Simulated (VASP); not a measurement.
Computed with PBE GGA, VASP's PBE PAW potentials (set 64) (plane waves; VASP).

VASP input:

POSCAR:
```
Ga32As31S
1
   11.5222104216     0.0000000000     0.0000000000
    0.0000000000    11.5222104216    -0.0000000000
   -0.0000000000    -0.0000000000    11.5222104216
Ga As S
32 31 1
Direct
  0.5000000000   0.0000000000   0.0000000000
  0.7500000000   0.2500000000   0.0000000000
  0.7500000000   0.0000000000   0.2500000000
  0.0000000000   0.0000000000   0.0000000000
  0.2500000000   0.2500000000   0.0000000000
  0.5000000000   0.5000000000   0.0000000000
  0.7500000000   0.7500000000   0.0000000000
  0.2500000000   0.0000000000   0.2500000000
  0.5017910000   0.2543520000   0.2512100000
  0.7456170000   0.4962150000   0.2506040000
  0.5000000000   0.0000000000   0.5000000000
  0.7462370000   0.2480720000   0.4963340000
  0.7500000000   0.0000000000   0.7500000000
  0.0000000000   0.5000000000   0.0000000000
  0.2500000000   0.7500000000   0.0000000000
  0.0000000000   0.2500000000   0.2500000000
  0.2500000000   0.5000000000   0.2500000000
  0.5000000000   0.7500000000   0.2500000000
  0.0000000000   0.0000000000   0.5000000000
  0.2500000000   0.2500000000   0.5000000000
  0.4981490000   0.5003530000   0.4965860000
  0.7500000000   0.7500000000   0.5000000000
  0.2500000000   0.0000000000   0.7500000000
  0.5000000000   0.2500000000   0.7500000000
  0.7500000000   0.5000000000   0.7500000000
  0.0000000000   0.7500000000   0.2500000000
  0.0000000000   0.5000000000   0.5000000000
  0.2500000000   0.7500000000   0.5000000000
  0.0000000000   0.2500000000   0.7500000000
  0.2500000000   0.5000000000   0.7500000000
  0.5000000000   0.7500000000   0.7500000000
  0.0000000000   0.7500000000   0.7500000000
  0.6250000000   0.1250000000   0.1250000000
  0.8750000000   0.3750000000   0.1250000000
  0.8750000000   0.1250000000   0.3750000000
  0.1250000000   0.1250000000   0.1250000000
  0.3750000000   0.3750000000   0.1250000000
  0.6250000000   0.6250000000   0.1250000000
  0.8750000000   0.8750000000   0.1250000000
  0.3750000000   0.1250000000   0.3750000000
  0.8750000000   0.6250000000   0.3750000000
  0.6250000000   0.1250000000   0.6250000000
  0.8750000000   0.3750000000   0.6250000000
  0.8750000000   0.1250000000   0.8750000000
  0.1250000000   0.6250000000   0.1250000000
  0.3750000000   0.8750000000   0.1250000000
  0.1250000000   0.3750000000   0.3750000000
  0.3750000000   0.6250000000   0.3750000000
  0.6250000000   0.8750000000   0.3750000000
  0.1250000000   0.1250000000   0.6250000000
  0.3750000000   0.3750000000   0.6250000000
  0.6250000000   0.6250000000   0.6250000000
  0.8750000000   0.8750000000   0.6250000000
  0.3750000000   0.1250000000   0.8750000000
  0.6250000000   0.3750000000   0.8750000000
  0.8750000000   0.6250000000   0.8750000000
  0.1250000000   0.8750000000   0.3750000000
  0.1250000000   0.6250000000   0.6250000000
  0.3750000000   0.8750000000   0.6250000000
  0.1250000000   0.3750000000   0.8750000000
  0.3750000000   0.6250000000   0.8750000000
  0.6250000000   0.8750000000   0.8750000000
  0.1250000000   0.8750000000   0.8750000000
  0.6207370000   0.3718100000   0.3762860000
```

KPOINTS:
```
Automatic mesh
0
Gamma
1 1 1
0 0 0
```

**INCAR**
```
# general
SYSTEM =Ga32As31S
PREC   =Normal
ENCUT  =400
LREAL  =Auto
LASPH  =T
ISYM   =0
NELECT =255.0

# electronic loop
EDIFF  =1E-5
NELM   =100
NELMIN =4
ALGO   =Fast
LMAXMIX=4

# smearing
ISMEAR =0
SIGMA  =0.05

# functional
GGA    =PE

# spin
ISPIN  =2
MAGMOM =64*0.0156
NUPDOWN=1

# ions
IBRION =2
NSW    =60
ISIF   =2
EDIFFG =-0.03

# output
LWAVE  =F
LCHARG =F
LORBIT =10
```

POTCAR, in this order: Ga As S (PBE.64 set). Program: vasp_gam.

What VASP printed:

**OSZICAR**
```
       N       E                     dE             d eps       ncg     rms          rms(c)
DAV:   1     0.153876131920E+04    0.15388E+04   -0.92094E+04   640   0.112E+03
DAV:   2    -0.681020733691E+02   -0.16069E+04   -0.15261E+04   808   0.202E+02
DAV:   3    -0.262550135954E+03   -0.19445E+03   -0.18982E+03   760   0.727E+01
DAV:   4    -0.268989342109E+03   -0.64392E+01   -0.63897E+01   736   0.141E+01
DAV:   5    -0.269164945121E+03   -0.17560E+00   -0.17517E+00   808   0.221E+00    0.208E+01
RMM:   6    -0.264637798442E+03    0.45271E+01   -0.69605E+00   640   0.366E+00    0.122E+01
RMM:   7    -0.264023786528E+03    0.61401E+00   -0.10957E+01   642   0.439E+00    0.462E+00
RMM:   8    -0.263894418086E+03    0.12937E+00   -0.83229E-01   647   0.191E+00    0.292E+00
RMM:   9    -0.263886331410E+03    0.80867E-02   -0.12571E+00   640   0.158E+00    0.214E+00
RMM:  10    -0.263812964514E+03    0.73367E-01   -0.10287E-01   640   0.657E-01    0.108E+00
RMM:  11    -0.263805536344E+03    0.74282E-02   -0.21067E-02   641   0.254E-01    0.652E-01
RMM:  12    -0.263808534553E+03   -0.29982E-02   -0.35642E-02   642   0.256E-01    0.184E-01
RMM:  13    -0.263808273919E+03    0.26063E-03   -0.35357E-03   648   0.109E-01    0.115E-01
RMM:  14    -0.263807803797E+03    0.47012E-03   -0.98246E-04   651   0.541E-02    0.394E-02
RMM:  15    -0.263807831609E+03   -0.27812E-04   -0.61966E-04   655   0.346E-02    0.426E-02
RMM:  16    -0.263807829188E+03    0.24216E-05   -0.12960E-04   642   0.195E-02    0.776E-03
RMM:  17    -0.263807835419E+03   -0.62309E-05   -0.27140E-05   429   0.772E-03
   1 F= -.26380784E+03 E0= -.26376892E+03  d E =-.263808E+03  mag=     1.0000
       N       E                     dE             d eps       ncg     rms          rms(c)
DAV:   1    -0.263912603011E+03   -0.10477E+00   -0.22510E+00   704   0.273E+00    0.828E-01
RMM:   2    -0.263925010749E+03   -0.12408E-01   -0.20310E-01   641   0.776E-01    0.393E-01
RMM:   3    -0.263927391195E+03   -0.23804E-02   -0.31223E-02   675   0.324E-01    0.304E-01
RMM:   4    -0.263927322204E+03    0.68991E-04   -0.51967E-03   645   0.136E-01    0.130E-01
RMM:   5    -0.263927516202E+03   -0.19400E-03   -0.15040E-03   692   0.678E-02    0.664E-02
RMM:   6    -0.263927494266E+03    0.21936E-04   -0.40034E-04   650   0.324E-02    0.318E-02
RMM:   7    -0.263927499976E+03   -0.57106E-05   -0.17748E-04   605   0.194E-02    0.937E-03
RMM:   8    -0.263927495280E+03    0.46963E-05   -0.27981E-05   434   0.972E-03
   2 F= -.26392750E+03 E0= -.26389623E+03  d E =-.119660E+00  mag=     1.0000
       N       E                     dE             d eps       ncg     rms          rms(c)
DAV:   1    -0.263939975437E+03   -0.12475E-01   -0.65352E-01   704   0.147E+00    0.416E-01
RMM:   2    -0.263943269006E+03   -0.32936E-02   -0.58661E-02   640   0.417E-01    0.159E-01
RMM:   3    -0.263943931210E+03   -0.66220E-03   -0.92394E-03   674   0.175E-01    0.130E-01
RMM:   4    -0.263943906481E+03    0.24729E-04   -0.14640E-03   656   0.714E-02    0.736E-02
RMM:   5    -0.263943952754E+03   -0.46273E-04   -0.44341E-04   659   0.371E-02    0.390E-02
RMM:   6    -0.263943953635E+03   -0.88059E-06   -0.12122E-04   578   0.179E-02    0.187E-02
RMM:   7    -0.263943956597E+03   -0.29618E-05   -0.47129E-05   469   0.103E-02
   3 F= -.26394396E+03 E0= -.26391595E+03  d E =-.136121E+00  mag=     1.0000
       N       E                     dE             d eps       ncg     rms          rms(c)
DAV:   1    -0.263956756877E+03   -0.12803E-01   -0.32724E-01   688   0.104E+00    0.275E-01
RMM:   2    -0.263958555577E+03   -0.17987E-02   -0.27266E-02   640   0.293E-01    0.923E-02
RMM:   3    -0.263958944980E+03   -0.38940E-03   -0.47107E-03   673   0.126E-01    0.866E-02
RMM:   4    -0.263958900076E+03    0.44903E-04   -0.66236E-04   643   0.514E-02    0.430E-02
RMM:   5    -0.263958922542E+03   -0.22466E-04   -0.22674E-04   649   0.275E-02    0.256E-02
RMM:   6    -0.263958916316E+03    0.62263E-05   -0.53964E-05   497   0.132E-02
   4 F= -.26395892E+03 E0= -.26393202E+03  d E =-.149597E-01  mag=     1.0000
       N       E                     dE             d eps       ncg     rms          rms(c)
DAV:   1    -0.263961949766E+03   -0.30272E-02   -0.26047E-01   672   0.928E-01    0.243E-01
RMM:   2    -0.263963489176E+03   -0.15394E-02   -0.22336E-02   640   0.265E-01    0.778E-02
RMM:   3    -0.263963793729E+03   -0.30455E-03   -0.37177E-03   672   0.113E-01    0.752E-02
RMM:   4    -0.263963756667E+03    0.37062E-04   -0.52239E-04   641   0.463E-02    0.380E-02
RMM:   5    -0.263963771728E+03   -0.15061E-04   -0.17763E-04   648   0.246E-02    0.223E-02
RMM:   6    -0.263963769290E+03    0.24379E-05   -0.44130E-05   463   0.118E-02
   5 F= -.26396377E+03 E0= -.26393772E+03  d E =-.198127E-01  mag=     1.0000
       N       E                     dE             d eps       ncg     rms          rms(c)
DAV:   1    -0.263963797865E+03   -0.26137E-04   -0.44428E-03   736   0.121E-01    0.324E-02
RMM:   2    -0.263963832207E+03   -0.34342E-04   -0.41461E-04   640   0.365E-02    0.108E-02
RMM:   3    -0.263963837064E+03   -0.48575E-05   -0.61918E-05   504   0.152E-02    0.113E-02
RMM:   4    -0.263963836325E+03    0.73959E-06   -0.93469E-06   386   0.620E-03
   6 F= -.26396384E+03 E0= -.26393789E+03  d E =-.198797E-01  mag=     1.0000
       N       E                     dE             d eps       ncg     rms          rms(c)
DAV:   1    -0.263965917504E+03   -0.20804E-02   -0.94678E-02   672   0.566E-01    0.127E-01
RMM:   2    -0.263966436755E+03   -0.51925E-03   -0.70404E-03   641   0.154E-01    0.402E-02
RMM:   3    -0.263966547924E+03   -0.11117E-03   -0.12381E-03   672   0.661E-02    0.345E-02
RMM:   4    -0.263966546064E+03    0.18601E-05   -0.15644E-04   644   0.263E-02    0.186E-02
RMM:   5    -0.263966549270E+03   -0.32061E-05   -0.50620E-05   509   0.139E-02
   7 F= -.26396655E+03 E0= -.26394091E+03  d E =-.271295E-02  mag=     1.0000
       N       E                     dE             d eps       ncg     rms          rms(c)
DAV:   1    -0.263966750663E+03   -0.20460E-03   -0.42182E-02   712   0.378E-01    0.865E-02
RMM:   2    -0.263966994351E+03   -0.24369E-03   -0.32721E-03   640   0.105E-01    0.280E-02
RMM:   3    -0.263967050728E+03   -0.56377E-04   -0.59636E-04   680   0.453E-02    0.246E-02
RMM:   4    -0.263967049748E+03    0.98023E-06   -0.71866E-05   550   0.179E-02
   8 F= -.26396705E+03 E0= -.26394160E+03  d E =-.321342E-02  mag=     1.0000
       N       E                     dE             d eps       ncg     rms          rms(c)
DAV:   1    -0.263967964465E+03   -0.91374E-03   -0.34372E-02   680   0.345E-01    0.758E-02
RMM:   2    -0.263968121878E+03   -0.15741E-03   -0.22587E-03   640   0.900E-02    0.256E-02
RMM:   3    -0.263968162214E+03   -0.40336E-04   -0.43890E-04   694   0.393E-02    0.217E-02
RMM:   4    -0.263968160864E+03    0.13501E-05   -0.49023E-05   491   0.151E-02
   9 F= -.26396816E+03 E0= -.26394276E+03  d E =-.111112E-02  mag=     1.0000
```

OUTCAR:
```
------------------------ aborting loop because EDIFF is reached ----------------------------------------
  FORCE on cell =-STRESS in cart. coord.  units (eV):
  Direction    XX          YY          ZZ          XY          YZ          ZX
  --------------------------------------------------------------------------------------
  Total      -14.4733189    -14.4747176    -14.4781805     -0.1271898     -0.1589306     -0.0738045
  in kB      -15.1590264    -15.1604912    -15.1641182     -0.1332157     -0.1664603     -0.0773011
  external PRESSURE =     -15.1612119 kB  Pullay stress =       0.0000000 kB
  volume of cell :     1529.70
      direct lattice vectors                 reciprocal lattice vectors
    11.522210422  0.000000000  0.000000000     0.086788903  0.000000000  0.000000000
     0.000000000 11.522210422  0.000000000     0.000000000  0.086788903  0.000000000
     0.000000000  0.000000000 11.522210422     0.000000000  0.000000000  0.086788903
  FREE ENERGIE OF THE ION-ELECTRON SYSTEM (eV)
  ---------------------------------------------------
  free  energy   TOTEN  =      -263.9681608640 eV

  energy  without entropy=     -263.9173590794  energy(sigma->0) =     -263.94275997

 total charge

# of ion       s       p       d       tot
------------------------------------------
    1        1.058   1.123   0.122   2.303
    2        1.058   1.131   0.124   2.314
    3        1.058   1.132   0.124   2.314
    4        1.058   1.127   0.123   2.308
    5        1.058   1.122   0.122   2.303
    6        1.058   1.131   0.124   2.314
    7        1.058   1.122   0.122   2.302
    8        1.058   1.123   0.122   2.303
    9        1.064   1.047   0.123   2.234
   10        1.063   1.045   0.123   2.231
   11        1.058   1.132   0.124   2.314
   12        1.065   1.044   0.122   2.231
   13        1.058   1.121   0.122   2.301
   14        1.058   1.122   0.122   2.302
   15        1.058   1.128   0.123   2.309
   16        1.058   1.131   0.124   2.314
   17        1.058   1.131   0.124   2.313
   18        1.058   1.131   0.124   2.314
   19        1.058   1.122   0.122   2.302
   20        1.058   1.132   0.124   2.314
   21        1.065   1.045   0.122   2.233
   22        1.058   1.132   0.124   2.314
   23        1.058   1.128   0.123   2.309
   24        1.058   1.131   0.124   2.314
   25        1.058   1.132   0.124   2.314
   26        1.058   1.121   0.122   2.302
   27        1.058   1.132   0.124   2.314
   28        1.058   1.122   0.122   2.302
   29        1.058   1.122   0.122   2.302
   30        1.058   1.122   0.122   2.302
   31        1.058   1.122   0.122   2.303
   32        1.058   1.128   0.123   2.309
   33        1.200   1.577   0.023   2.800
   34        1.200   1.576   0.023   2.800
   35        1.200   1.576   0.023   2.800
   36        1.199   1.581   0.024   2.803
   37        1.200   1.576   0.023   2.800
   38        1.200   1.576   0.023   2.800
   39        1.199   1.581   0.024   2.803
   40        1.200   1.577   0.024   2.801
   41        1.200   1.577   0.023   2.800
   42        1.200   1.576   0.023   2.800
   43        1.200   1.577   0.024   2.801
   44        1.199   1.581   0.024   2.803
   45        1.199   1.580   0.024   2.803
   46        1.199   1.581   0.024   2.803
   47        1.199   1.582   0.024   2.805
   48        1.200   1.576   0.023   2.799
   49        1.199   1.582   0.024   2.805
   50        1.199   1.581   0.024   2.803
   51        1.200   1.577   0.023   2.800
   52        1.200   1.577   0.023   2.801
   53        1.199   1.581   0.024   2.803
   54        1.199   1.581   0.024   2.804
   55        1.199   1.582   0.024   2.805
   56        1.199   1.581   0.024   2.803
   57        1.200   1.571   0.023   2.795
   58        1.199   1.581   0.024   2.803
   59        1.199   1.581   0.024   2.803
   60        1.200   1.571   0.023   2.794
   61        1.199   1.581   0.024   2.803
   62        1.200   1.571   0.023   2.795
   63        1.198   1.581   0.024   2.803
   64        1.328   2.353   0.000   3.681
--------------------------------------------------
tot         72.394  87.014   4.674 164.082

 magnetization (x)

# of ion       s       p       d       tot
------------------------------------------
    1        0.001   0.002   0.002   0.005
    2        0.000   0.003   0.002   0.006
    3        0.000   0.003   0.002   0.006
    4        0.000   0.003   0.002   0.005
    5        0.001   0.002   0.002   0.005
    6        0.000   0.003   0.002   0.006
    7        0.001   0.003   0.002   0.005
    8        0.001   0.002   0.002   0.005
    9        0.001   0.002   0.002   0.004
   10        0.001   0.002   0.002   0.004
   11        0.000   0.003   0.002   0.006
   12        0.001   0.002   0.002   0.005
   13        0.001   0.003   0.002   0.005
   14        0.001   0.003   0.002   0.005
   15        0.000   0.003   0.002   0.005
   16        0.000   0.003   0.002   0.006
   17        0.000   0.003   0.002   0.006
...
```
(Selected blocks of OUTCAR.)

File CONTCAR:
```
Ga32As31S
   1.00000000000000
    11.5222104216000005    0.0000000000000000    0.0000000000000000
     0.0000000000000000   11.5222104216000005    0.0000000000000000
     0.0000000000000000    0.0000000000000000   11.5222104216000005
  Ga              As              S
    32    31     1
Direct
     0.4992439003875609    0.0002325298130838    0.0000428623794601
     0.7499460566138304    0.2499281197878687    0.9990237942304668
     0.7497940293257233    0.9990079847376048    0.2498396753008199
     0.0002431256899310    0.9998268472942732    0.9997919108315214
     0.2498404609397600    0.2490766188709656    0.9998282817077028
     0.4999900566424104    0.5001489434886398    0.9988272833126870
     0.7509036743786864    0.7496961248742896    0.0000331152533312
     0.2499580932942974    0.0000476604890411    0.2492849771518020
     0.4974180867331364    0.2479735610671452    0.2476071884693408
     0.7507563850888614    0.5009815937284673    0.2482315897139185
     0.4997809644706862    0.9989646334606508    0.4997750966027816
     0.7513882844204114    0.2470890869482197    0.5016448682681791
     0.7509021693790826    0.9997495354642931    0.7501036698618568
     0.9995783217390700    0.5008517093867657    0.0001075892124918
     0.2498123043165250    0.7502690251674896    0.9997759509797948
     0.0008564018414944    0.2501795301390027    0.2499701563274968
     0.2487743756057272    0.4999206519543679    0.2498923160593712
     0.5001370992702522    0.7511011053154613    0.2498272279916526
     0.9999303480912467    0.9999773989221074    0.5009255850068394
     0.2490030199788804    0.2499645482164432    0.4998752575813159
     0.4969720857312522    0.5024528708885844    0.5021382610461611
     0.7499330282328849    0.7505448877256903    0.4997663307545047
     0.2497928457358140    0.9998503180975726    0.7502304539774599
     0.5000028780478101    0.2502858955969600    0.7509094281261813
     0.7498476837718850    0.4996595174902150    0.7503474971594045
     0.9993532153277214    0.7494832662075835    0.2494486474624442
     0.0002734076970797    0.4998054237333526    0.4998706370560419
     0.2496159415308920    0.7501210694987522    0.5009291632786823
     0.9995195428148271    0.2495034987231330    0.7494926594829401
     0.2497040858477014    0.5008049894632927    0.7500405805869254
     0.4993695152798177    0.7499082315185005    0.7497694064171043
     0.0002124272600592    0.7501604404890917    0.7502031167964138
     0.6257489281152898    0.1254112621088123    0.1253339463614067
     0.8744057758489818    0.3741259621341190    0.1254500556447893
     0.8746716490923906    0.1251694471824685    0.3739447255234407
     0.1249357180449544    0.1249566133099475    0.1250179292219650
     0.3751025053109250    0.3760106583920174    0.1250621950865113
     0.6240793680143457    0.6245485390641664    0.1253620842574991
     0.8750338797933733    0.8749761532035013    0.1249612867541213
     0.3752142363155963    0.1253147682218012    0.3757812225897360
     0.8740814300586806    0.6240858884994844    0.3756498710522474
     0.6238502574920650    0.1250377542371248    0.6248159826877693
     0.8741780973991536    0.3754957631340055    0.6241757672748417
     0.8750983554057650    0.1249920281882054    0.8749896854013308
     0.1248637884835113    0.6251345588825556    0.1249260186225670
     0.3749398079972929    0.8750864343013827    0.1249207177635086
     0.1248567814516805    0.3750143884795164    0.3751162127837003
     0.3749809103936750    0.6249905043365377    0.3737980039019466
     0.6250556522328008    0.8749928891249162    0.3750291651390230
     0.1250081539836010    0.1250400601776969    0.6250729861822486
     0.3750864404979148    0.3741515802251047    0.6247358597444920
     0.6256927970491654    0.6245604945425793    0.6245039717353521
     0.8749884167759121    0.8747756671742507    0.6249741173672781
     0.3750179554777117    0.1250146939108878    0.8749043811996101
     0.6250821504664262    0.3750456221359419    0.8749569824603570
     0.8748943070834546    0.6248672188774050    0.8747221132201765
     0.1247507061886201    0.8749312816663511    0.3748863915998794
     0.1246980590916528    0.6248861528734432    0.6249547967906095
     0.3749224727790745    0.8750270202315320    0.6250603773319462
     0.1247065466211636    0.3749604120489339    0.8750319625109692
     0.3749117971985372    0.6251358759885399    0.8749280869159777
     0.6249402311541161    0.8748989888505996    0.8751521721975052
     0.1250254355981222    0.8750190961747987    0.8750289806965075
     0.6238545730987241    0.3745766037624548    0.3752173715935951
```

File OUTCAR:
```
 val. band max:        2.2963781320   @ k =   0.0000   0.0000   0.0000

 cond. band min:       2.3888707866   @ k =   0.0000   0.0000   0.0000


 Fermi energy:         2.3388072754

 spin component 1

 k-point     1 :       0.0000    0.0000    0.0000
  band No.  band energies     occupation
      1     -10.9766      1.00000
      2      -9.9012      1.00000
      3      -9.1840      1.00000
      4      -9.1822      1.00000
      5      -9.1811      1.00000
      6      -9.1637      1.00000
      7      -9.1636      1.00000
      8      -9.0096      1.00000
      9      -8.5907      1.00000
     10      -8.5906      1.00000
     11      -8.5901      1.00000
     12      -8.5787      1.00000
     13      -8.5761      1.00000
     14      -8.5752      1.00000
     15      -8.5691      1.00000
     16      -8.5681      1.00000
     17      -8.5668      1.00000
     18      -8.5510      1.00000
     19      -8.5507      1.00000
     20      -8.4801      1.00000
     21      -8.4794      1.00000
     22      -8.4788      1.00000
     23      -8.4672      1.00000
     24      -8.0696      1.00000
     25      -7.8434      1.00000
     26      -7.8430      1.00000
     27      -7.8012      1.00000
     28      -7.8004      1.00000
     29      -7.7992      1.00000
     30      -7.7850      1.00000
     31      -7.7813      1.00000
     32      -7.7810      1.00000
     33      -4.2684      1.00000
     34      -4.2670      1.00000
     35      -4.2657      1.00000
     36      -4.0869      1.00000
     37      -4.0854      1.00000
     38      -4.0853      1.00000
     39      -4.0387      1.00000
     40      -4.0293      1.00000
     41      -4.0285      1.00000
     42      -4.0273      1.00000
     43      -3.9914      1.00000
     44      -3.9908      1.00000
     45      -3.9899      1.00000
     46      -3.3316      1.00000
     47      -3.2245      1.00000
     48      -3.2228      1.00000
     49      -3.2227      1.00000
...
```

The cell is charged, with a uniform compensating background. The total energy has no correction for the charge's periodic images, and the pressure depends on the zero of the potential, so it isn't the pressure of a real crystal. The supercell is sampled at Γ alone, which is coarse: total energies, pressure and levels can be off, energies of defects by several tenths of an eV.

The cell is a supercell with a defect, built from GaAs (zinc blende): S_As, charge +2. Sulfur on an As site has only one electron more than As to give, so the second electron is taken from the valence band of GaAs: the hole is spread over the As atoms of the whole cell and isn't a localised +2 state of the defect.
